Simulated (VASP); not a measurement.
Computed with PBEsol GGA, VASP's PBE PAW potentials (set 64) (plane waves; VASP 6.6.1). For the first row: Numerical set-up: 400 eV cut-off, 10×10×7 Γ-centred mesh, tetrahedra with Blöchl corrections, potentials Ni Sb.

| system | energy (eV/atom) |
|---|---|
| NiSb (NiAs type) | -5.6699 |
| Ni (fcc) | -6.1369 |
| Sb (a7) | -4.5604 |

The references are the elements' solids at the same level; no temperature or zero-point terms are added.    Spin-orbit coupling is left out.

### Question
What is the formation energy per atom of NiSb?

### Answer
The references average (2×(-6.1369) + 2×(-4.5604))/4 = -5.3486 eV, so the formation energy is -5.6699 − (-5.3486) = -0.321 eV/atom.
